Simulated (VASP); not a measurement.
Level of theory: PBEsol GGA, VASP's PBE PAW potentials (set 64) (plane waves; VASP).

Input for VASP

**KPOINTS**
```
Automatic mesh
0
Gamma
4 4 3
0 0 0
```

### POSCAR
```
Gd2In
1
    5.4422500000     0.0000000000     0.0000000000
   -2.7211250000     4.7131270000     0.0000000000
    0.0000000000     0.0000000000     6.7569000000
Gd In
4 2
Direct
  0.3333330000   0.6666670000   0.7500000000
  0.6666670000   0.3333330000   0.2500000000
  0.0000000000   0.0000000000   0.0000000000
  0.0000000000   0.0000000000   0.5000000000
  0.6666670000   0.3333330000   0.7500000000
  0.3333330000   0.6666670000   0.2500000000
```

INCAR:
```
ISPIN=2
EDIFF=1E-6
SIGMA=0.1   ! width (eV)
LREAL=.FALSE.
PREC=Accurate
LWAVE=.FALSE.
LASPH=.TRUE.
LMAXMIX=6   ! l cut-off of mixed one-centre charges
SYSTEM=Gd2In
ENCUT=300   ! plane-wave cut-off (eV)
ALGO=Normal
GGA=PS   ! PBEsol
ISMEAR=-1   ! Fermi-Dirac
ISIF=2
NELM=100
LCHARG=.FALSE.
LORBIT=11   ! lm-projected
```

POTCAR, in this order: Gd In_d (PBE.64 set). Program: vasp_std. The INCAR's line for the spin-polarised start is left out here.

What VASP printed:

File OUTCAR:
```
 ion  position               nearest neighbor table
   1  0.333  0.667  0.750-   5 3.14   5 3.14   5 3.14   6 3.38   6 3.38
   2  0.667  0.333  0.250-   6 3.14   6 3.14   6 3.14   5 3.38   5 3.38
   3  0.000  0.000  0.000-   4 3.38   4 3.38   6 3.57   5 3.57   5 3.57   6 3.57   5 3.57   6 3.57
  LATTYP: Found a hexagonal cell.
 ALAT       =     5.4422500000
 C/A-ratio  =     1.2415636915
 Subroutine PRICEL returns:
 Original cell was already a primitive cell.
 Subroutine GETGRP returns: Found 24 space group operations
The static configuration has the point symmetry D_3d.
 The point group associated with its full space group is D_6h.
The dynamic configuration has the point symmetry D_3d.
The overall configuration has the point symmetry D_3d.
 Subroutine INISYM returns: Found 24 space group operations
 Subroutine IBZKPT returns following result:
 Found      8 irreducible k-points:

 Following reciprocal coordinates:
            Coordinates               Weight
  0.000000  0.000000  0.000000      1.000000
  0.250000  0.000000  0.000000      6.000000
  0.500000  0.000000  0.000000      3.000000
  0.250000  0.250000  0.000000      6.000000
  0.000000  0.000000  0.333333      2.000000
...
```

**OSZICAR**
```
       N       E                     dE             d eps       ncg     rms          rms(c)
DAV:   1     0.958031157182E+03    0.95803E+03   -0.22798E+04  2872   0.242E+03
DAV:   2     0.278538856832E+03   -0.67949E+03   -0.56845E+03  2696   0.463E+02
DAV:   3     0.458952757331E+01   -0.27395E+03   -0.25720E+03  2608   0.219E+02
DAV:   4    -0.415523217431E+02   -0.46142E+02   -0.45434E+02  3528   0.896E+01
DAV:   5    -0.483115261711E+02   -0.67592E+01   -0.67170E+01  4104   0.335E+01    0.784E+01
DAV:   6    -0.684628863071E+02   -0.20151E+02   -0.56737E+01  3032   0.832E+01    0.128E+02
DAV:   7    -0.579606255448E+02    0.10502E+02   -0.33865E+01  3184   0.619E+01    0.696E+01
DAV:   8    -0.571474298785E+02    0.81320E+00   -0.55095E+00  3280   0.216E+01    0.404E+01
DAV:   9    -0.563175695535E+02    0.82986E+00   -0.47345E+00  2848   0.202E+01    0.389E+01
DAV:  10    -0.949913884914E+02   -0.38674E+02   -0.29976E+01  3312   0.785E+01    0.159E+02
DAV:  11    -0.740284277088E+02    0.20963E+02   -0.20770E+01  3136   0.190E+01    0.121E+02
DAV:  12    -0.633814667441E+02    0.10647E+02   -0.24973E+01  3400   0.165E+01    0.857E+01
DAV:  13    -0.563710280334E+02    0.70104E+01   -0.21543E+01  3104   0.170E+01    0.254E+01
DAV:  14    -0.565056844064E+02   -0.13466E+00   -0.17802E+00  3784   0.669E+00    0.433E+01
DAV:  15    -0.565203589552E+02   -0.14675E-01   -0.16785E-01  3728   0.151E+00    0.437E+01
DAV:  16    -0.565209611578E+02   -0.60220E-03   -0.75400E-03  3832   0.366E-01    0.442E+01
DAV:  17    -0.565143771080E+02    0.65840E-02   -0.35485E-03  3080   0.514E-01    0.447E+01
DAV:  18    -0.565159329525E+02   -0.15558E-02   -0.27229E-03  3704   0.339E-01    0.460E+01
DAV:  19    -0.565144479790E+02    0.14850E-02   -0.13737E-03  3616   0.214E-01    0.451E+01
DAV:  20    -0.565111135817E+02    0.33344E-02   -0.26333E-04  3560   0.176E-01    0.452E+01
DAV:  21    -0.565048621096E+02    0.62515E-02   -0.10996E-03  3608   0.327E-01    0.431E+01
DAV:  22    -0.564607538289E+02    0.44108E-01   -0.11176E-01  3480   0.413E+00    0.184E+01
DAV:  23    -0.564948946735E+02   -0.34141E-01   -0.13675E-01  3400   0.590E+00    0.904E+00
DAV:  24    -0.565022243024E+02   -0.73296E-02   -0.50686E-02  3712   0.813E-01    0.103E+01
DAV:  25    -0.564952723427E+02    0.69520E-02   -0.67012E-03  3328   0.924E-01    0.865E+00
DAV:  26    -0.565070931426E+02   -0.11821E-01   -0.24425E-02  3096   0.175E+00    0.607E+00
DAV:  27    -0.565238415574E+02   -0.16748E-01   -0.24334E-02  3696   0.183E+00    0.652E+00
DAV:  28    -0.565391088580E+02   -0.15267E-01   -0.30349E-02  3496   0.971E-01    0.746E+00
DAV:  29    -0.565291224144E+02    0.99864E-02   -0.10576E-02  3520   0.199E+00    0.564E+00
DAV:  30    -0.565341461394E+02   -0.50237E-02   -0.19741E-03  3904   0.308E-01    0.595E+00
DAV:  31    -0.565187791135E+02    0.15367E-01   -0.26353E-03  3520   0.689E-01    0.460E+00
DAV:  32    -0.565007803692E+02    0.17999E-01   -0.49554E-03  3056   0.108E+00    0.320E+00
DAV:  33    -0.564918471351E+02    0.89332E-02   -0.89938E-03  3344   0.580E-01    0.283E+00
DAV:  34    -0.564900063765E+02    0.18408E-02   -0.14547E-03  3896   0.150E-01    0.272E+00
DAV:  35    -0.564901790725E+02   -0.17270E-03   -0.20172E-04  3624   0.484E-02    0.274E+00
DAV:  36    -0.564925655844E+02   -0.23865E-02   -0.10534E-04  2960   0.103E-01    0.276E+00
DAV:  37    -0.564925507839E+02    0.14801E-04   -0.54626E-05  4072   0.591E-02    0.276E+00
DAV:  38    -0.564886897918E+02    0.38610E-02   -0.25265E-04  2824   0.282E-01    0.267E+00
DAV:  39    -0.564769544042E+02    0.11735E-01   -0.28175E-03  2832   0.862E-01    0.299E+00
DAV:  40    -0.564691744743E+02    0.77799E-02   -0.71389E-03  3144   0.580E-01    0.207E+00
DAV:  41    -0.564681626295E+02    0.10118E-02   -0.12643E-03  4056   0.154E-01    0.189E+00
DAV:  42    -0.564659762693E+02    0.21864E-02   -0.29984E-04  3240   0.226E-01    0.202E+00
DAV:  43    -0.564649252992E+02    0.10510E-02   -0.62710E-04  3504   0.365E-01    0.159E+00
DAV:  44    -0.564599057776E+02    0.50195E-02   -0.26153E-03  3104   0.735E-01    0.134E+00
DAV:  45    -0.564586632423E+02    0.12425E-02   -0.38064E-03  3360   0.378E-01    0.744E-01
DAV:  46    -0.564582940849E+02    0.36916E-03   -0.85965E-04  4256   0.167E-01    0.763E-01
DAV:  47    -0.564579866689E+02    0.30742E-03   -0.15152E-04  3576   0.155E-01    0.747E-01
DAV:  48    -0.564578880855E+02    0.98583E-04   -0.16532E-04  3840   0.105E-01    0.846E-01
DAV:  49    -0.564576591619E+02    0.22892E-03   -0.73983E-05  3920   0.209E-01    0.695E-01
DAV:  50    -0.564574075654E+02    0.25160E-03   -0.12077E-04  3096   0.435E-01    0.389E-01
DAV:  51    -0.564573817715E+02    0.25794E-04   -0.24502E-04  3608   0.763E-02    0.658E-01
DAV:  52    -0.564574321420E+02   -0.50370E-04   -0.56277E-05  3416   0.623E-02    0.740E-01
DAV:  53    -0.564574172572E+02    0.14885E-04   -0.36860E-06  2672   0.449E-02    0.640E-01
DAV:  54    -0.564574126763E+02    0.45810E-05   -0.18906E-06  2184   0.139E-02    0.625E-01
DAV:  55    -0.564574352763E+02   -0.22600E-04   -0.63254E-06  2496   0.193E-02    0.652E-01
DAV:  56    -0.564570976885E+02    0.33759E-03   -0.50560E-04  2864   0.905E-01    0.138E-01
DAV:  57    -0.564571100677E+02   -0.12379E-04   -0.17986E-04  3176   0.166E-01    0.146E-01
DAV:  58    -0.564571123415E+02   -0.22737E-05   -0.74592E-05  3120   0.119E-01    0.184E-01
DAV:  59    -0.564571135916E+02   -0.12502E-05   -0.17516E-05  2928   0.257E-02    0.206E-01
DAV:  60    -0.564571147804E+02   -0.11887E-05   -0.37475E-06  2608   0.538E-02    0.900E-02
DAV:  61    -0.564571217132E+02   -0.69329E-05   -0.12955E-05  2888   0.632E-02    0.149E-01
DAV:  62    -0.564571145239E+02    0.71893E-05   -0.77169E-06  2792   0.582E-02    0.129E-01
DAV:  63    -0.564571148714E+02   -0.34750E-06   -0.19187E-06  2360   0.958E-03
   1 F= -.56457115E+02 E0= -.56312668E+02  d E =-.288895E+00  mag=    29.6525
```

**OUTCAR**
```
------------------------ aborting loop because EDIFF is reached ----------------------------------------
  FORCE on cell =-STRESS in cart. coord.  units (eV):
  Direction    XX          YY          ZZ          XY          YZ          ZX
  --------------------------------------------------------------------------------------
  Total       -2.7148564     -2.7148567     -2.1098675      0.0000000      0.0000000     -0.0000000
  in kB      -25.0970296    -25.0970322    -19.5043119      0.0000000      0.0000000     -0.0000000
  external PRESSURE =     -23.2327912 kB  Pullay stress =       0.0000000 kB
  volume of cell :      173.31
      direct lattice vectors                 reciprocal lattice vectors
     5.442250000  0.000000000  0.000000000     0.183747531  0.106086681  0.000000000
    -2.721125000  4.713127000  0.000000000     0.000000000  0.212173362  0.000000000
     0.000000000  0.000000000  6.756900000     0.000000000  0.000000000  0.147996862
 POSITION                                       TOTAL-FORCE (eV/Angst)
 -----------------------------------------------------------------------------------
     -0.00000      3.14209      5.06767        -0.000000     -0.000000      0.000000
      2.72113      1.57104      1.68922         0.000000      0.000000      0.000000
      0.00000      0.00000      0.00000         0.000000      0.000000      0.000000
      0.00000      0.00000      3.37845         0.000000      0.000000      0.000000
      2.72113      1.57104      5.06767         0.000000     -0.000000      0.000000
     -0.00000      3.14209      1.68922        -0.000000      0.000000      0.000000
 -----------------------------------------------------------------------------------
    total drift:                               -0.003737     -0.001220     -0.000018
  FREE ENERGIE OF THE ION-ELECTRON SYSTEM (eV)
  ---------------------------------------------------
  free  energy   TOTEN  =       -56.4571148714 eV

  energy  without entropy=      -56.1682202398  energy(sigma->0) =      -56.31266756

 total charge

# of ion       s       p       d       f       tot
--------------------------------------------------
    1        2.043   5.556   0.552   7.032  15.184
    2        2.043   5.556   0.552   7.032  15.184
    3        2.054   5.544   0.551   7.035  15.184
    4        2.054   5.544   0.551   7.035  15.184
    5        0.893   0.803   9.806   0.000  11.501
    6        0.893   0.803   9.806   0.000  11.501
--------------------------------------------------
tot          9.980  23.806  21.818  28.134  83.738

 magnetization (x)

# of ion       s       p       d       f       tot
--------------------------------------------------
    1        0.004  -0.045   0.170   6.768   6.897
    2        0.004  -0.045   0.170   6.768   6.897
    3        0.007  -0.050   0.241   6.765   6.963
    4        0.007  -0.050   0.241   6.765   6.963
    5       -0.024  -0.036   0.011   0.000  -0.048
    6       -0.024  -0.036   0.011   0.000  -0.048
--------------------------------------------------
tot         -0.027  -0.262   0.846  27.065  27.622
```
(Selected blocks of OUTCAR.)

At this cut-off the stress carries a Pulay error, which pulls relaxed volumes low. The run starts ferromagnetic, with 7 μB on each Gd and none on In. No antiferromagnetic order is compared here, so this need not be the magnetic ground state.

The structure comes from a computed database's Gd2In entry (P6_3/mmc); how it stands against other phases isn't given here. The cell was not relaxed at this level. The k-mesh is coarse (spacing up to 0.33 per Å, 2π included), so the numbers may not be converged in it.
